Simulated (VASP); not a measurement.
A cell of SrSe (rock salt) near equilibrium:

```
SrSe
1.0
    0.00000     3.15034     3.15034
    3.15034     0.00000     3.15034
    3.15034     3.15034     0.00000
Sr Se
1 1
Direct
  0.00000   0.00000   0.00000
  0.50000   0.50000   0.50000
```

Computed with PBE GGA, VASP's PBE PAW potentials (set 64) (plane waves; VASP 6.6.1).

```tsv
run	ΔE (meV/atom)	σxx	σyy	σzz	largest shear component, with its sign (GPa)	largest force (eV/Å)	gap (eV)
as it is	0.0	0.02	0.02	0.02	0.00	0.000	2.23
after one change	7.5	-1.88	-1.88	-0.57	0.00	0.000	2.29
```
Stress is in GPa, positive when the cell is compressed; gaps are those on the k-mesh, and 0.00 means metallic.

Problem. Which change was made?
A. shear strain γ_yz = +2.0 %
B. biaxial strain of +2.0 % in the xy plane
C. isotropic strain of -0.5 %
D. isotropic strain of -1.0 %

Solution. B, biaxial strain of +2.0 % in the xy plane

The compound is SrSe in the rock salt structure.
